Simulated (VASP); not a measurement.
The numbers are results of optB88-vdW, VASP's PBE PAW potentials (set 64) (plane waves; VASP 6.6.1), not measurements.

Input for VASP

**INCAR**
```
! general
SYSTEM  =AuZn
PREC    =Accurate
ENCUT   =520   ! plane-wave cut-off (eV)
LREAL   =.False.
LASPH   =.True.   ! aspherical one-centre terms

! electronic loop
EDIFF   =1E-7
NELM    =100
ALGO    =Normal   ! blocked Davidson
LMAXMIX =6   ! l cut-off of mixed one-centre charges

! smearing
ISMEAR  =1
SIGMA   =0.1

! functional
GGA     =BO
LUSE_VDW=.True.
AGGAC   =0.0
PARAM1  =0.1833333333
PARAM2  =0.22

! ions
ISIF    =2   ! forces and stress, cell fixed

! output
LWAVE   =.False.
LCHARG  =.False.
```

KPOINTS:
```
Regular mesh
0
Gamma
11 11 11
```

File POSCAR:
```
AuZn
1
    3.2184212853     0.0000000000     0.0000000000
    0.0000000000     3.2184212853     0.0000000000
    0.0000000000     0.0000000000     3.2184212853
Zn Au
1 1
Direct
  0.5000000000   0.5000000000   0.5000000000
  0.0000000000   0.0000000000   0.0000000000
```

POTCAR, in this order: Zn Au (PBE.64 set). Program: vasp_std.

The resulting files:

### OUTCAR
```
 ion  position               nearest neighbor table
   1  0.500  0.500  0.500-   2 2.79   2 2.79   2 2.79   2 2.79   2 2.79   2 2.79   2 2.79   2 2.79
  LATTYP: Found a simple cubic cell.
 ALAT       =     3.2184212853
 Subroutine PRICEL returns:
 Original cell was already a primitive cell.
 Subroutine GETGRP returns: Found 48 space group operations
The static configuration has the point symmetry O_h .
The dynamic configuration has the point symmetry O_h .
 Subroutine INISYM returns: Found 48 space group operations
 Subroutine IBZKPT returns following result:
 Found     56 irreducible k-points:

 Following reciprocal coordinates:
            Coordinates               Weight
  0.000000  0.000000  0.000000      1.000000
  0.090909  0.000000  0.000000      6.000000
  0.181818  0.000000  0.000000      6.000000
  0.272727  0.000000  0.000000      6.000000
  0.363636  0.000000  0.000000      6.000000
  0.454545  0.000000  0.000000      6.000000
  0.090909  0.090909  0.000000     12.000000
  0.181818  0.090909  0.000000     24.000000
  0.272727  0.090909  0.000000     24.000000
  0.363636  0.090909  0.000000     24.000000
  0.454545  0.090909  0.000000     24.000000
  0.181818  0.181818  0.000000     12.000000
  0.272727  0.181818  0.000000     24.000000
  0.363636  0.181818  0.000000     24.000000
  0.454545  0.181818  0.000000     24.000000
  0.272727  0.272727  0.000000     12.000000
  0.363636  0.272727  0.000000     24.000000
  0.454545  0.272727  0.000000     24.000000
  0.363636  0.363636  0.000000     12.000000
  0.454545  0.363636  0.000000     24.000000
  0.454545  0.454545  0.000000     12.000000
  0.090909  0.090909  0.090909      8.000000
  0.181818  0.090909  0.090909     24.000000
  0.272727  0.090909  0.090909     24.000000
  0.363636  0.090909  0.090909     24.000000
...
```

**OSZICAR**
```
       N       E                     dE             d eps       ncg     rms          rms(c)
DAV:   1     0.132252040570E+03    0.13225E+03   -0.11689E+04  1696   0.194E+03
DAV:   2     0.490816369046E+01   -0.12734E+03   -0.12284E+03  1799   0.344E+02
DAV:   3     0.744192384916E+00   -0.41640E+01   -0.41516E+01  2009   0.719E+01
DAV:   4     0.717738890150E+00   -0.26453E-01   -0.26452E-01  1974   0.507E+00
DAV:   5     0.717427460057E+00   -0.31143E-03   -0.31143E-03  2044   0.543E-01    0.696E+00
DAV:   6     0.108335855665E+01    0.36593E+00   -0.13589E+00  1722   0.131E+01    0.453E+00
DAV:   7     0.110519970424E+01    0.21841E-01   -0.28228E-02  2275   0.405E+00    0.250E+00
DAV:   8     0.111299303871E+01    0.77933E-02   -0.11902E-02  1993   0.132E+00    0.160E-01
DAV:   9     0.111293246720E+01   -0.60572E-04   -0.41736E-04  1799   0.201E-01    0.779E-02
DAV:  10     0.111291214161E+01   -0.20326E-04   -0.67551E-05  2037   0.153E-01    0.149E-02
DAV:  11     0.111291126531E+01   -0.87630E-06   -0.20042E-05  1981   0.121E-01    0.469E-03
DAV:  12     0.111291133426E+01    0.68945E-07   -0.56516E-07  1974   0.179E-02
   1 F= 0.11129113E+01 E0= 0.11128846E+01  d E =0.800907E-04
```

OUTCAR:
```
------------------------ aborting loop because EDIFF is reached ----------------------------------------
  FORCE on cell =-STRESS in cart. coord.  units (eV):
  Direction    XX          YY          ZZ          XY          YZ          ZX
  --------------------------------------------------------------------------------------
  Total       -0.6297128     -0.6297128     -0.6297128      0.0000000     -0.0000000     -0.0000000
  in kB      -30.2638689    -30.2638689    -30.2638689      0.0000000     -0.0000000     -0.0000000
  external PRESSURE =     -30.2638689 kB  Pullay stress =       0.0000000 kB
  volume of cell :       33.34
      direct lattice vectors                 reciprocal lattice vectors
     3.218421285  0.000000000  0.000000000     0.310711343  0.000000000  0.000000000
     0.000000000  3.218421285  0.000000000     0.000000000  0.310711343  0.000000000
     0.000000000  0.000000000  3.218421285     0.000000000  0.000000000  0.310711343
 POSITION                                       TOTAL-FORCE (eV/Angst)
 -----------------------------------------------------------------------------------
      1.60921      1.60921      1.60921         0.000000      0.000000      0.000000
      0.00000      0.00000      0.00000         0.000000      0.000000      0.000000
 -----------------------------------------------------------------------------------
    total drift:                                0.000000      0.000000     -0.000000
  FREE ENERGIE OF THE ION-ELECTRON SYSTEM (eV)
  ---------------------------------------------------
  free  energy   TOTEN  =         1.1129113343 eV

  energy  without entropy=        1.1128312436  energy(sigma->0) =        1.11288464
```
(Selected blocks of OUTCAR.)

The compound is AuZn in the CsCl type structure. This cell is one point of a volume scan, at 1.03 of the reference volume. The electron count is odd and the run is not spin-polarised, which forces a metal.
